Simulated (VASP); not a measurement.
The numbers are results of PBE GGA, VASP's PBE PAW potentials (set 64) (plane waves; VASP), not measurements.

Input for VASP

INCAR:
```
! general
SYSTEM =Ir(210) slab
PREC   =Normal
ENCUT  =400
LREAL  =.FALSE.   ! projection in real space or not
LASPH  =.TRUE.   ! aspherical one-centre terms

! electronic loop
EDIFF  =1E-6   ! SCF stop (eV)
NELM   =100
NELMIN =4
ALGO   =Normal
LMAXMIX=6   ! l cut-off of mixed one-centre charges

! smearing
ISMEAR =1   ! Methfessel-Paxton
SIGMA  =0.1

! functional
GGA    =PE   ! PBE

! output
LWAVE  =.FALSE.
LCHARG =.FALSE.
LORBIT =11   ! lm-projected
LVHAR  =.TRUE.

! other
LDIPOL =.TRUE.
IDIPOL =3
DIPOL  =0.5 0.5 0.5
```

POSCAR:
```
Ir(210) slab
1
    4.7420032042     0.0000000000     0.0000000000
    3.1613358056     3.5344803637     0.0000000000
    0.0000000000     0.0000000000    25.5135435146
Ir
12
Direct
  0.3503636769   0.3503636769   0.3198086030
  0.6518183410   0.6518183410   0.3491411371
  0.9538829058   0.9538829058   0.3776851770
  0.2454602624   0.2454602624   0.4162770654
  0.5460141416   0.5460141416   0.4498241285
  0.8505224760   0.8505224760   0.4822340805
  0.1494775240   0.1494775240   0.5177659195
  0.4539858584   0.4539858584   0.5501758715
  0.7545397376   0.7545397376   0.5837229346
  0.0461170942   0.0461170942   0.6223148230
  0.3481816590   0.3481816590   0.6508588629
  0.6496363231   0.6496363231   0.6801913970
```

File KPOINTS:
```
Automatic mesh
0
Gamma
8 8 1
0 0 0
```

POTCAR, in this order: Ir (PBE.64 set). Program: vasp_std. Read from the step before: WAVECAR.

What VASP printed:

OUTCAR:
```
 ion  position               nearest neighbor table
   1  0.350  0.350  0.320-   3 2.59   3 2.59   4 2.62   2 2.69   2 2.69   2 2.72
   2  0.652  0.652  0.349-   3 2.69   3 2.69   1 2.69   1 2.69   4 2.71   4 2.71   3 2.71   1 2.72
                             5 2.73
   3  0.954  0.954  0.378-   1 2.59   1 2.59   2 2.69   2 2.69   4 2.71   2 2.71   5 2.79   5 2.79
                             6 2.81   4 2.82   4 2.82
   4  0.245  0.245  0.416-   1 2.62   2 2.71   2 2.71   3 2.71   7 2.72   6 2.72   6 2.72   5 2.73
                             5 2.73   5 2.74   3 2.82   3 2.82
   5  0.546  0.546  0.450-   8 2.68   6 2.70   6 2.70   2 2.73   4 2.73   4 2.73   4 2.74   7 2.75
                             7 2.75   6 2.76   3 2.79   3 2.79
   6  0.851  0.851  0.482-   5 2.70   5 2.70   9 2.72   4 2.72   4 2.72   7 2.74   8 2.75   8 2.75
                             7 2.76   7 2.76   5 2.76   3 2.81
   7  0.149  0.149  0.518-   8 2.70   8 2.70   4 2.72   9 2.72   9 2.72   6 2.74   5 2.75   5 2.75
                             6 2.76   6 2.76   8 2.76  10 2.81
   8  0.454  0.454  0.550-   5 2.68   7 2.70   7 2.70  11 2.73   9 2.73   9 2.73   9 2.74   6 2.75
                             6 2.75   7 2.76  10 2.79  10 2.79
   9  0.755  0.755  0.584-  12 2.62  11 2.71  11 2.71  10 2.71   6 2.72   7 2.72   7 2.72   8 2.73
                             8 2.73   8 2.74  10 2.82  10 2.82
  10  0.046  0.046  0.622-  12 2.59  12 2.59  11 2.69  11 2.69   9 2.71  11 2.71   8 2.79   8 2.79
                             7 2.81   9 2.82   9 2.82
  11  0.348  0.348  0.651-  10 2.69  10 2.69  12 2.69  12 2.69   9 2.71   9 2.71  10 2.71  12 2.72
                             8 2.73
  12  0.650  0.650  0.680-  10 2.59  10 2.59   9 2.62  11 2.69  11 2.69  11 2.72
  LATTYP: Found a base centered orthorhombic cell.
 ALAT       =     3.8718291370
 B/A-ratio  =     2.2360681955
 C/A-ratio  =     6.5895323920
 Subroutine PRICEL returns:
 Original cell was already a primitive cell.
 Subroutine GETGRP returns: Found  4 space group operations
The static configuration has the point symmetry C_2h.
The dynamic configuration has the point symmetry C_2h.
 Subroutine INISYM returns: Found  4 space group operations
 Subroutine IBZKPT returns following result:
 Found     21 irreducible k-points:

 Following reciprocal coordinates:
            Coordinates               Weight
  0.000000  0.000000  0.000000      1.000000
  0.125000  0.000000  0.000000      4.000000
...
```

### OSZICAR
```
       N       E                     dE             d eps       ncg     rms          rms(c)
DAV:   1    -0.998451772972E+02   -0.99845E+02   -0.24844E-03  5056   0.329E-01    0.256E-01
DAV:   2    -0.998638465761E+02   -0.18669E-01   -0.76539E-02  5144   0.189E+00    0.130E+00
DAV:   3    -0.998443530942E+02    0.19493E-01   -0.49414E-02  5160   0.162E+00    0.905E-02
DAV:   4    -0.998443532663E+02   -0.17213E-06   -0.12954E-03  4096   0.184E-01    0.199E-02
DAV:   5    -0.998443585594E+02   -0.52930E-05   -0.69583E-05  4104   0.503E-02    0.137E-02
DAV:   6    -0.998443577022E+02    0.85715E-06   -0.96922E-06  3496   0.255E-02
   1 F= -.99844358E+02 E0= -.99844210E+02  d E =-.442883E-03
```

**OUTCAR**
```
------------------------ aborting loop because EDIFF is reached ----------------------------------------
  FORCE on cell =-STRESS in cart. coord.  units (eV):
  Direction    XX          YY          ZZ          XY          YZ          ZX
  --------------------------------------------------------------------------------------
  Total       -7.4752185     -5.6021275     -1.0357308     -1.0470898     -0.2118032     -0.4736063
  in kB      -28.0076244    -20.9896587     -3.8806034     -3.9231626     -0.7935693     -1.7744748
  external PRESSURE =     -17.6259622 kB  Pullay stress =       0.0000000 kB
  volume of cell :      427.62
      direct lattice vectors                 reciprocal lattice vectors
     4.742003204  0.000000000  0.000000000     0.210881342 -0.188618034  0.000000000
     3.161335806  3.534480364  0.000000000     0.000000000  0.282927021  0.000000000
     0.000000000  0.000000000 25.513543515     0.000000000  0.000000000  0.039194869
 POSITION                                       TOTAL-FORCE (eV/Angst)
 -----------------------------------------------------------------------------------
      2.76904      1.23835      8.15945         0.011090      0.004960     -0.018309
      5.15154      2.30384      8.90783        -0.001602     -0.000717      0.059698
      7.53886      3.37148      9.63609         0.042564      0.019035      0.087466
      1.93996      0.86757     10.62070         0.002424      0.001084      0.026155
      4.31533      1.92988     11.47661         0.053491      0.023922     -0.011163
      6.72197      3.00615     12.30350        -0.027024     -0.012086      0.093835
      1.18137      0.52833     13.21004         0.027024      0.012086     -0.093835
      3.58800      1.60460     14.03694        -0.053491     -0.023922      0.011163
      5.96338      2.66691     14.89284        -0.002424     -0.001084     -0.026155
      0.36448      0.16300     15.87746        -0.042564     -0.019035     -0.087466
      2.75180      1.23064     16.60572         0.001602      0.000717     -0.059698
      5.13430      2.29613     17.35409        -0.011090     -0.004960      0.018309
 -----------------------------------------------------------------------------------
    total drift:                               -0.000000     -0.000000      0.000000
  FREE ENERGIE OF THE ION-ELECTRON SYSTEM (eV)
  ---------------------------------------------------
  free  energy   TOTEN  =       -99.8443577022 eV

  energy  without entropy=      -99.8439148196  energy(sigma->0) =      -99.84421007

 total charge

# of ion       s       p       d       tot
------------------------------------------
    1        0.659   0.400   7.005   8.064
    2        0.668   0.594   6.904   8.165
    3        0.672   0.668   6.934   8.275
    4        0.665   0.710   6.942   8.317
    5        0.662   0.702   6.945   8.308
    6        0.658   0.701   6.944   8.303
    7        0.658   0.701   6.944   8.303
    8        0.662   0.702   6.945   8.308
    9        0.665   0.710   6.942   8.317
   10        0.672   0.668   6.934   8.275
   11        0.668   0.594   6.904   8.165
   12        0.659   0.400   7.005   8.064
--------------------------------------------------
tot          7.971   7.549  83.345  98.865
```
(Selected blocks of OUTCAR.)

The run did not end as a converged relaxation.

The cell is a thin slab with vacuum, built from Ir (fcc): (210) face.
